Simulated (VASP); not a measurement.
# SiTe2 (Fm-3m) in VASP: a series of runs

SiTe2 is run at these levels: PBE-based screened hybrid with 50 % exact exchange, PBEsol; tasks: single point.

Everything below comes from runs of VASP 6.6.1. Logs are shortened: lines on timing, memory, paths and dates and some standing lists are left out, and cuts for length are marked.

### Step 1. The cell of the first run

The structure is cubic, space group Fm-3m (No. 225). Conventional cell: a = 6.934 Å, b = 6.934 Å, c = 6.934 Å, α = 90.00°, β = 90.00°, γ = 90.00°. Si (site symmetry m-3m) has 8 Te at 3.00 Å within 4.0 Å. Te (site symmetry -43m) has 4 Si at 3.00 Å and 6 Te at 3.47 Å within 4.0 Å.

### Step 2. Single point, PBE-based screened hybrid with 50 % exact exchange

POSCAR

```
SiTe2
1.0
    0.0000000000      3.4670962160      3.4670962160
    3.4670962160      0.0000000000      3.4670962160
    3.4670962160      3.4670962160      0.0000000000
Si Te
1 2
Direct
    0.0000000000      0.0000000000      0.0000000000
    0.2500000000      0.2500000000      0.2500000000
    0.7500000000      0.7500000000      0.7500000000
```

INCAR.step1

```
SYSTEM = SiTe2
ALGO = Normal ; EDIFF = 1E-5
ENCUT = 400 ; GGA = PE
GGA_COMPAT = .False. ; ISIF = 2
ISMEAR = -1 ; LASPH = .True.
LCHARG = .False. ; LREAL = .False.
LWAVE = .True. ; NBANDS = 15
NELM = 120 ; PREC = Accurate
SIGMA = 0.02
```

INCAR.step2

```
SYSTEM = SiTe2
AEXX = 0.5 ; ALGO = Normal
EDIFF = 1E-6 ; ENCUT = 400
GGA = PE ; GGA_COMPAT = .False.
HFSCREEN = 0.3 ; ISIF = 2
ISMEAR = -1 ; ISTART = 1
LASPH = .True. ; LCHARG = .False.
LHFCALC = .True. ; LREAL = .False.
LWAVE = .False. ; NBANDS = 15
NELM = 120 ; PREC = Accurate
PRECFOCK = Normal ; SIGMA = 0.02
```

KPOINTS

```
k-points
0
Gamma
  4 4 4
  0 0 0
```

Potentials or basis: VASP PAW PBE potentials, release 64 (Si, Te).

Run with:

```
> cat potpaw_PBE.64/Si/POTCAR potpaw_PBE.64/Te/POTCAR > POTCAR
> cp INCAR.step1 INCAR
> mpirun -np 1 vasp_std > vasp.out
> cp INCAR.step2 INCAR
> mpirun -np 1 vasp_std > vasp.out
```

OUTCAR:

```text
SYSTEM = SiTe2
   AEXX = 0.5
   EDIFF = 1E-6
   ENCUT = 400
   GGA = PE
   HFSCREEN = 0.3
   ISIF = 2
   ISMEAR = -1
   ISTART = 1
   LASPH = .True.
   LHFCALC = .True.
   LREAL = .False.
   NELM = 120
   PREC = Accurate
   PRECFOCK = Normal

 ion  position               nearest neighbor table
   1  0.000  0.000  0.000-   3 3.00   3 3.00   3 3.00   2 3.00   3 3.00   2 3.00   2 3.00   2 3.00

   2  0.250  0.250  0.250-   1 3.00   1 3.00   1 3.00   1 3.00   3 3.47   3 3.47   3 3.47   3 3.47
                             3 3.47   3 3.47
   3  0.750  0.750  0.750-   1 3.00   1 3.00   1 3.00   1 3.00   2 3.47   2 3.47   2 3.47   2 3.47
                             2 3.47   2 3.47

  LATTYP: Found a face centered cubic cell.
 ALAT       =     6.9341924320

  Lattice vectors:

 A1 = (   0.0000000000,   3.4670962160,   3.4670962160)
 A2 = (   3.4670962160,   0.0000000000,   3.4670962160)
 A3 = (   3.4670962160,   3.4670962160,   0.0000000000)

Analysis of symmetry for initial positions (statically):
=====================================================================
 Subroutine PRICEL returns:
 Original cell was already a primitive cell.

 Routine SETGRP: Setting up the symmetry group for a
 face centered cubic supercell.

 Subroutine GETGRP returns: Found 48 space group operations
 (whereof 48 operations were pure point group operations)
 out of a pool of 48 trial point group operations.

The static configuration has the point symmetry O_h .

Analysis of symmetry for dynamics (positions and initial velocities):
=====================================================================
 Subroutine PRICEL returns:
 Original cell was already a primitive cell.

 Routine SETGRP: Setting up the symmetry group for a
 face centered cubic supercell.

 Subroutine GETGRP returns: Found 48 space group operations
 (whereof 48 operations were pure point group operations)
 out of a pool of 48 trial point group operations.

The dynamic configuration has the point symmetry O_h .

 Subroutine INISYM returns: Found 48 space group operations
 (whereof 48 operations are pure point group operations),
 and found     1 'primitive' translations

----------------------------------------------------------------------------------------

                                     Primitive cell

  volume of cell :      83.3542

  direct lattice vectors                    reciprocal lattice vectors
     0.000000000  3.467096216  3.467096216    -0.144212900  0.144212900  0.144212900
     3.467096216  0.000000000  3.467096216     0.144212900 -0.144212900  0.144212900
     3.467096216  3.467096216  0.000000000     0.144212900  0.144212900 -0.144212900

  length of vectors
     4.903214491  4.903214491  4.903214491     0.249784070  0.249784070  0.249784070

  position of ions in fractional coordinates (direct lattice)
     0.000000000  0.000000000  0.000000000
     0.250000000  0.250000000  0.250000000
     0.750000000  0.750000000  0.750000000

  ion indices of the primitive-cell ions
   primitive index   ion index
                 1           1
                 2           2
                 3           3

----------------------------------------------------------------------------------------

 KPOINTS: k-points

Automatic generation of k-mesh.
 Grid dimensions read from file:
 generate k-points for:    4    4    4

 Generating k-lattice:

  Cartesian coordinates                     Fractional coordinates (reciprocal lattice)
    -0.036053225  0.036053225  0.036053225     0.250000000  0.000000000  0.000000000
     0.036053225 -0.036053225  0.036053225     0.000000000  0.250000000  0.000000000
     0.036053225  0.036053225 -0.036053225     0.000000000  0.000000000  0.250000000

  Length of vectors
     0.062446017  0.062446017  0.062446017

  Shift w.r.t. Gamma in fractional coordinates (k-lattice)
     0.000000000  0.000000000  0.000000000

 Subroutine IBZKPT returns following result:
 ===========================================

 Found      8 irreducible k-points:

 Following reciprocal coordinates:
            Coordinates               Weight
  0.000000  0.000000  0.000000      1.000000
  0.250000  0.000000  0.000000      8.000000
  0.500000  0.000000  0.000000      4.000000
  0.250000  0.250000  0.000000      6.000000
  0.500000  0.250000  0.000000     24.000000
 -0.250000  0.250000  0.000000     12.000000
  0.500000  0.500000  0.000000      3.000000
 -0.250000  0.500000  0.250000      6.000000
   k-points           NKPTS =      8   k-points in BZ     NKDIM =     64   number of bands    NBANDS=     15
   number of dos      NEDOS =    301   number of ions     NIONS =      3
   total plane-waves  NPLWV =  32768
   dimension x,y,z NGX =    32 NGY =   32 NGZ =   32
   dimension x,y,z NGXF=    64 NGYF=   64 NGZF=   64
   ions per type =               1   2
   NGX,Y,Z   is equivalent  to a cutoff of  10.85, 10.85, 10.85 a.u.
   NGXF,Y,Z  is equivalent  to a cutoff of  21.70, 21.70, 21.70 a.u.
 SYSTEM =  SiTe2
   PREC   = accura    normal or accurate (medium, high low for compatibility)
   ISTART =      1    job   : 0-new  1-cont  2-samecut
   ICHARG =      0    charge: 1-file 2-atom 10-const
   ISPIN  =      1    spin polarized calculation?
   LNONCOLLINEAR =      F non collinear calculations
   LSORBIT =      F    spin-orbit coupling
   LASPH  =      T    aspherical Exc in radial PAW
   ENCUT  =  400.0 eV  29.40 Ry    5.42 a.u.   8.00  8.00  8.00*2*pi/ulx,y,z
   NELM   =    120;   NELMIN=  2; NELMDL=  0     # of ELM steps
   EDIFF  = 0.1E-05   stopping-criterion for ELM
   LREAL  =      F    real-space projection
   EDIFFG = 0.1E-04   stopping-criterion for IOM
   NSW    =      0    number of steps for IOM
   IBRION =     -1    ionic relax: 0-MD 1-quasi-New 2-CG
   NFREE  =      0    steps in history (QN), initial steepest desc. (CG)
   ISIF   =      2    stress and relaxation
   ISYM   =      3    0-nonsym 1-usesym 2-fastsym
   POTIM  = 0.5000    time-step for ionic-motion
   TEBEG  =    0.0;   TEEND  =   0.0 temperature during run
   PSTRESS=    0.0 pullay stress
   NELECT =      16.0000    total number of electrons
   NUPDOWN=      -1.0000    fix difference up-down
   EMIN   =  10.00;   EMAX   =-10.00  energy-range for DOS
   EFERMI =   0.00;   METHOD = LEGACY
   ISMEAR =    -1;   SIGMA  =   0.02  broadening in eV -4-tet -1-fermi 0-gaus
   EFERMI_NEDOS =   21; number of points for ismear=-14 and -15
   IALGO  =     38    algorithm
   IMIX   =      1    mixing-type and parameters
     AMIX     =   0.40;   BMIX     =  1.00
     AMIX_MAG =   1.60;   BMIX_MAG =  1.00
  volume/ion in A,a.u.               =      27.78       187.50
  Fermi-wavevector in a.u.,A,eV,Ry     =   0.944363  1.784587 12.133966  0.891821
  Thomas-Fermi vector in A             =   2.072160
   LORBIT       =      0    0 simple, 1 ext, 2 COOP (PROOUT), +10 PAW based schemes
   GGA     = PE    functional components
   LHFCALC =     T    Hartree Fock is set to
   PRECFOCK=normal    Normal, Fast or Accurate (Low or Medium for compatibility)
   ENCUT4O =  -1.0   cutoff for four orbital integrals eV
   NKREDX  =     1    reduce k-point grid by
   NKREDY  =     1    reduce k-point grid by
   NKREDZ  =     1    reduce k-point grid by
   AEXX    =    0.5000 exact exchange contribution
   HFSCREEN=    0.3000 screening length (either q_TF or 0.3 A-1)
   HFSCREENC=   0.3000 screening length for correlation (either q_TF or 0.3 A-1)
   ENCUTFOCK=  -1.0 apply spherical cutoff to Coloumb kernel
   IVDW    =     0    specifies the selected vdW correction
   LEPSILON=     F    determine dielectric tensor
   LRPA    =     F    only Hartree local field effects (RPA)
 non-spin polarized calculation
  energy-cutoff  :      400.00
  volume of cell :       83.35
 maximum number of plane-waves:      1540
  NGX = 24; NGY = 24; NGZ = 24

 number of electron      16.0000000 magnetization

 Free energy of the ion-electron system (eV)
  ---------------------------------------------------
  ext. energy  EPLUGINS =         0.00000000
  ---------------------------------------------------
  free energy    TOTEN  =       -14.22472399 eV

  energy without entropy =      -14.21974400  energy(sigma->0) =      -14.22223400

 E-fermi :   6.4435     XC(G=0):  -6.6159

 val. band max:        6.4385982721   @ k =   0.2500   0.0000   0.0000
 cond. band min:       6.5199467153   @ k =   0.5000   0.2500   0.0000
 fundamental gap:      0.0813484432
 Fermi energy:         6.4434875830

 k-point     1 :       0.0000    0.0000    0.0000
  band No.  band energies     occupation
      1      -9.7992      2.00000
      2      -4.6672      2.00000
      3       0.8966      2.00000
      4       2.1461      2.00000
      5       2.1461      2.00000
      6       2.1461      2.00000
      7       3.9984      2.00000
      8       3.9984      2.00000
      9       3.9984      2.00000
     10       8.2426      0.00000
     11       8.2426      0.00000
     12       8.2426      0.00000
     13      11.1841      0.00000
     14      11.1841      0.00000
     15      12.6498      0.00000

 k-point     2 :       0.2500    0.0000    0.0000
  band No.  band energies     occupation
      1      -9.2264      2.00000
      2      -5.6075      2.00000
      3      -0.9082      2.00000
      4       1.9509      2.00000
      5       1.9509      2.00000
      6       2.5436      2.00000
      7       3.7592      2.00000
      8       3.7592      2.00000
      9       6.4386      1.12163
     10       8.5325      0.00000
     11       8.5325      0.00000
     12       8.9348      0.00000
     13      13.3552      0.00000
     14      13.3552      0.00000
     15      14.0077      0.00000
[... 77 lines left out ...]
      3      -4.1545      2.00000
      4      -0.0422      2.00000
      5      -0.0422      2.00000
      6       3.4780      2.00000
      7       7.0558      0.00000
      8       7.0558      0.00000
      9       8.5199      0.00000
     10       8.7312      0.00000
     11      10.8358      0.00000
     12      10.8358      0.00000
     13      12.5142      0.00000
     14      13.7614      0.00000
     15      14.9728      0.00000

 k-point     8 :      -0.2500    0.5000    0.2500
  band No.  band energies     occupation
      1      -7.1397      2.00000
      2      -7.1397      2.00000
      3      -4.0704      2.00000
      4      -0.5513      2.00000
      5       2.6787      2.00000
      6       2.6787      2.00000
      7       4.8428      2.00000
      8       7.4127      0.00000
      9       8.0092      0.00000
     10       8.3700      0.00000
     11      10.5021      0.00000
     12      10.5021      0.00000
     13      14.2311      0.00000
     14      14.4062      0.00000
     15      14.8466      0.00000

------------------------ aborting loop because EDIFF is reached ----------------------------------------

  FORCE on cell =-STRESS in cart. coord.  units (eV):
  Direction    XX          YY          ZZ          XY          YZ          ZX
  --------------------------------------------------------------------------------------
  -------------------------------------------------------------------------------------
  Total       -1.6320670     -1.6320670     -1.6320670     -0.0000000      0.0000000      0.0000000
  in kB      -31.3704599    -31.3704599    -31.3704599     -0.0000000      0.0000000      0.0000000
  external PRESSURE =     -31.3704599 kB  Pullay stress =       0.0000000 kB

 VOLUME and BASIS-vectors are now :
 -----------------------------------------------------------------------------
  energy-cutoff  :      400.00
  volume of cell :       83.35
      direct lattice vectors                 reciprocal lattice vectors
     0.000000000  3.467096216  3.467096216    -0.144212900  0.144212900  0.144212900
     3.467096216  0.000000000  3.467096216     0.144212900 -0.144212900  0.144212900
     3.467096216  3.467096216  0.000000000     0.144212900  0.144212900 -0.144212900

 POSITION                                       TOTAL-FORCE (eV/Angst)
 -----------------------------------------------------------------------------------
      0.00000      0.00000      0.00000        -0.000000     -0.000000     -0.000000
      1.73355      1.73355      1.73355         0.000000      0.000000      0.000000
      5.20064      5.20064      5.20064        -0.000000     -0.000000     -0.000000
 -----------------------------------------------------------------------------------
    total drift:                                0.000028      0.000029      0.000029

  FREE ENERGIE OF THE ION-ELECTRON SYSTEM (eV)
  ---------------------------------------------------
  free  energy   TOTEN  =       -14.2247239939 eV

  energy  without entropy=      -14.2197439973  energy(sigma->0) =      -14.22223400
```

It took 6.1 min on 1 thread of Intel Xeon 8481C, shared host; peak memory 0.28 GiB.

What came out:

```yaml
Free_energy: -14.2247 eV
Pressure: -3.1 GPa
Band_gap_on_the_k_mesh: zero (bands 8 and 9 overlap by 3.41 eV)
```

Caveat: the k points lie up to 0.39 Å⁻¹ apart, too coarse for converged energies and pressures of a metal; the structure was generated, so it needn't be the stable form of SiTe2; the PAW data sets were made with another functional, which shifts forces and pressure a little; spin-orbit coupling is left out, which moves the levels of the heavy elements.

### Step 3. Single point, PBEsol

INCAR

```
SYSTEM = SiTe2
  PREC = Accurate
  ENCUT = 500
  EDIFF = 1E-6
  ISMEAR = -1
  SIGMA = 0.001
  LREAL = .FALSE.
  LASPH = .TRUE.
  NELM = 120
  ALGO = Normal
  ISIF = 2
  LWAVE = .FALSE.
  LCHARG = .FALSE.
  GGA = PS
  NBANDS = 15
  GGA_COMPAT = .FALSE.
```

KPOINTS

```
Automatic mesh
0
G
  4 4 4
  0 0 0
```

POSCAR is that of step 2.

Potentials or basis: VASP PAW PBE potentials, release 64 (Si, Te).

Run with:

```
> cat potpaw_PBE.64/Si/POTCAR potpaw_PBE.64/Te/POTCAR > POTCAR
> mpirun -np 1 vasp_std > vasp.out
```

Wall time 13 s (1 thread of Intel Xeon 8481C, shared host); peak memory 0.2 GiB.

The run converged. Its results:

```yaml
Free_energy: -11.6108 eV
Pressure: -2.1 GPa
Band_gap_on_the_k_mesh: zero (bands 8 and 9 overlap by 2.87 eV)
```

Levels at points of the mesh, in eV from the Fermi level:
| k point | band 4 | band 5 | band 6 | band 7 | band 8 | band 9 | band 10 | band 11 | band 12 | band 13 |
| --- | --- | --- | --- | --- | --- | --- | --- | --- | --- | --- |
| (0.00, 0.00, 0.00) | -3.52 | -3.52 | -3.52 | -2.06 | -2.06 | -2.06 | 1.29 | 1.29 | 1.29 | 4.01 |
| (0.50, 0.00, 0.00) | -3.78 | -3.78 | -2.90 | -2.62 | -2.62 | 0.73 | 2.78 | 2.78 | 3.65 | 5.60 |
| (0.50, 0.50, 0.00) | -5.36 | -5.36 | -2.53 | 0.51 | 0.51 | 1.66 | 1.74 | 3.49 | 3.49 | 5.18 |

Caveat: the k points lie up to 0.39 Å⁻¹ apart, too coarse for converged energies and pressures of a metal; the structure was generated, so it needn't be the stable form of SiTe2; the PAW data sets were made with another functional, which shifts forces and pressure a little; spin-orbit coupling is left out, which moves the levels of the heavy elements.

The gap in the log of VASP goes by the Fermi energy; the results here count the filled bands.